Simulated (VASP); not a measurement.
Calculation: PBEsol GGA, VASP's PBE PAW potentials (set 64) (plane waves; VASP).

The input files of a VASP run:

**INCAR**
```
SYSTEM = NiSi2
PREC = Accurate
ENCUT = 480
EDIFF = 1E-7
NELM = 100
ALGO = Normal
LREAL = .FALSE.
LASPH = .TRUE.
ISMEAR = 1
SIGMA = 0.1
GGA = PS
LMAXMIX = 4
LWAVE = .FALSE.
LCHARG = .FALSE.
ISIF = 3
IBRION = 2
NSW = 40
EDIFFG = -0.01
PSTRESS = 100
```

File POSCAR:
```
NiSi2
1
    0.0000000000     2.6478303237     2.6478303237
    2.6478303237     0.0000000000     2.6478303237
    2.6478303237     2.6478303237     0.0000000000
Si Ni
2 1
Direct
  0.2500000000   0.2500000000   0.2500000000
  0.7500000000   0.7500000000   0.7500000000
  0.0000000000   0.0000000000   0.0000000000
```

KPOINTS:
```
Automatic mesh
0
Gamma
10 10 10
0 0 0
```

POTCAR, in this order: Si Ni (PBE.64 set). Program: vasp_std.

**Question.** Predict the energy per atom (σ→0, without the pressure–volume term), band gap (on the k-mesh).

**Answer.** 
| Quantity | Value |
|---|---|
| energy per atom (σ→0) | -6.306 eV/atom |
| band gap (on the k-mesh) | none (metal, semimetal or under 0.01 eV) |

File OSZICAR:
```
...
DAV:   9    -0.189227753908E+02    0.61392E-01   -0.31936E-01  1471   0.124E+01    0.642E-01
DAV:  10    -0.189200956887E+02    0.26797E-02   -0.17485E-02  1608   0.313E+00    0.239E-01
DAV:  11    -0.189200326849E+02    0.63004E-04   -0.12307E-03  1723   0.421E-01    0.678E-02
DAV:  12    -0.189200563308E+02   -0.23646E-04   -0.75829E-05  1932   0.149E-01    0.300E-02
DAV:  13    -0.189200472417E+02    0.90890E-05   -0.24372E-05  1660   0.124E-01    0.932E-03
DAV:  14    -0.189200472502E+02   -0.84435E-08   -0.30302E-06  1533   0.148E-02    0.305E-03
DAV:  15    -0.189200471713E+02    0.78878E-07   -0.22782E-07  1063   0.119E-02
   1 F= -.16602707E+02 E0= -.16601980E+02  d E =-.166027E+02
```

The compound is NiSi2 in the fluorite structure. It was relaxed first under an external pressure of 10 GPa. With PSTRESS set, F and E0 in the last line of OSZICAR include the pressure–volume term, which the energy per atom in the table leaves out. The run is not spin-polarised, so no magnetic state was tried.
